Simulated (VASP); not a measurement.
Level of theory: PBE GGA, VASP's PBE PAW potentials (set 64) (plane waves; VASP).

Input for VASP

KPOINTS:
```
k-points along high-symmetry lines
15
Line-mode
Reciprocal
  0.000000   0.000000   0.000000 ! GAMMA
  0.500000   0.000000   0.500000 ! X

  0.500000   0.000000   0.500000 ! X
  0.625000   0.250000   0.625000 ! U

  0.375000   0.375000   0.750000 ! K
  0.000000   0.000000   0.000000 ! GAMMA

  0.000000   0.000000   0.000000 ! GAMMA
  0.500000   0.500000   0.500000 ! L

  0.500000   0.500000   0.500000 ! L
  0.500000   0.250000   0.750000 ! W

  0.500000   0.250000   0.750000 ! W
  0.500000   0.000000   0.500000 ! X
```

**INCAR**
```
SYSTEM = SrSe
PREC = Accurate
ENCUT = 520
EDIFF = 1E-7
NELM = 100
ALGO = Normal
LREAL = .FALSE.
LASPH = .TRUE.
ISMEAR = 0
SIGMA = 0.05
GGA = PE
LMAXMIX = 4
LWAVE = .FALSE.
LCHARG = .FALSE.
LORBIT = 11
ICHARG = 11
```

POSCAR:
```
SrSe
4.4564780
  0.0000000000   0.7071067992   0.7071067992
  0.7071067992   0.0000000000   0.7071067992
  0.7071067992   0.7071067992   0.0000000000
Sr Se
1 1
Direct
  0.0000000000   0.0000000000   0.0000000000
  0.5000000000   0.5000000000   0.5000000000
```

POTCAR, in this order: Sr_sv Se (PBE.64 set). Program: vasp_std. Read from the step before: CHGCAR.

The resulting files:

File OSZICAR:
```
       N       E                     dE             d eps       ncg     rms          rms(c)
DAV:   1     0.742444590687E+02    0.74244E+02   -0.74550E+03  2160   0.119E+03
DAV:   2    -0.331436956106E+01   -0.77559E+02   -0.72027E+02  2624   0.211E+02
DAV:   3    -0.796038404038E+01   -0.46460E+01   -0.46012E+01  2996   0.466E+01
DAV:   4    -0.815355077265E+01   -0.19317E+00   -0.19290E+00  3244   0.855E+00
DAV:   5    -0.815636759476E+01   -0.28168E-02   -0.28166E-02  2892   0.972E-01
DAV:   6    -0.815640582249E+01   -0.38228E-04   -0.38227E-04  3068   0.956E-02
DAV:   7    -0.815640608903E+01   -0.26654E-06   -0.26654E-06  2944   0.932E-03
DAV:   8    -0.815640609214E+01   -0.31134E-08   -0.31165E-08  2000   0.977E-04
   1 F= -.81564061E+01 E0= -.81564061E+01  d E =-.541869E-12
```

File OUTCAR:
```
 val. band max:        1.4790283174   @ k =   0.0000   0.0000   0.0000

 cond. band min:       3.7136425041   @ k =   0.5000   0.0000   0.5000



 k-point     1 :       0.0000    0.0000    0.0000
  band No.  band energies     occupation
      1     -32.5692      2.00000
      2     -14.5399      2.00000
      3     -14.5399      2.00000
      4     -14.5399      2.00000
      5      -9.7379      2.00000
      6       1.4790      2.00000
      7       1.4790      2.00000
      8       1.4790      2.00000
      9       4.3361      0.00000
     10       5.4832      0.00000
     11       5.4832      0.00000
     12       5.4832      0.00000

 k-point     2 :       0.0357    0.0000    0.0357
  band No.  band energies     occupation
      1     -32.5690      2.00000
      2     -14.5433      2.00000
      3     -14.5406      2.00000
      4     -14.5406      2.00000
      5      -9.7281      2.00000
      6       1.3771      2.00000
      7       1.4644      2.00000
      8       1.4644      2.00000
      9       4.4233      0.00000
     10       5.4463      0.00000
     11       5.5315      0.00000
     12       5.5315      0.00000

 k-point     3 :       0.0714    0.0000    0.0714
  band No.  band energies     occupation
      1     -32.5686      2.00000
      2     -14.5530      2.00000
      3     -14.5428      2.00000
      4     -14.5428      2.00000
      5      -9.6999      2.00000
      6       1.1201      2.00000
      7       1.4233      2.00000
      8       1.4233      2.00000
      9       4.6308      0.00000
     10       5.3422      0.00000
     11       5.6730      0.00000
     12       5.6730      0.00000

 k-point     4 :       0.1071    0.0000    0.1071
  band No.  band energies     occupation
      1     -32.5678      2.00000
      2     -14.5679      2.00000
      3     -14.5464      2.00000
      4     -14.5464      2.00000
      5      -9.6572      2.00000
      6       0.7958      2.00000
      7       1.3627      2.00000
...
```

The density is held fixed in this step, so its total energy and stress have no physical meaning.

The compound is SrSe in the rock salt structure. It was relaxed first.
